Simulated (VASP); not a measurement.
Here is the system:

```
TlCl
1.0
    3.89254     0.00000     0.00000
    0.00000     3.89254     0.00000
    0.00000     0.00000     3.89254
Tl Cl
1 1
Direct
  0.00000   0.00000   0.00000
  0.50000   0.50000   0.50000
```

Calculation: rev-vdW-DF2, VASP's PBE PAW potentials (set 64) (plane waves; VASP). Settings: 520 eV cut-off, 7×7×7 Γ-centred mesh, Gaussian smearing of 0.050 eV, potentials Tl_d Cl.

Question: Give the stress tensor in GPa (positive for a compressed cell).

Answer: 
```
-1.41   0.00   0.00
 0.00  -1.41   0.00
 0.00   0.00  -1.41
```
The pressure is its mean diagonal, -1.41 GPa.

The compound is TlCl in the CsCl type structure. This cell is one point of a volume scan, at 1.06 of the reference volume.
